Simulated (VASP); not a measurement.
ZrO2 (fluorite): the PBEsol gap over mesh and path against the volume, with the cell scaled uniformly; PBEsol's own equilibrium is at 10.843 Å³/atom. VASP (PAW), 520 eV cut-off, 8×8×8 Γ-centred mesh, Gaussian smearing of 0.050 eV, potentials Zr_sv O.  Fit the value as a straight line in ln V.

```tsv
V (Å³/atom)	PBEsol gap over mesh and path (eV)
9.867	3.552
10.193	3.473
10.518	3.394
10.843	3.316
11.169	3.239
11.494	3.162
```

### Question
Fit the rows as the text says and predict the value at 9.542.

### Answer
The slope against ln V is -2.56 eV, the volume deformation potential of this gap. The line misses the rows by up to 0.003 and gives 3.641 at 9.542. The run gave 3.632, -0.009 from the line.

Left out are failed runs and those whose mesh is unfit for this quantity.

The compound is ZrO2 in the fluorite structure, the high-temperature cubic form, which is unstable at 0 K; the monoclinic form is the stable one.
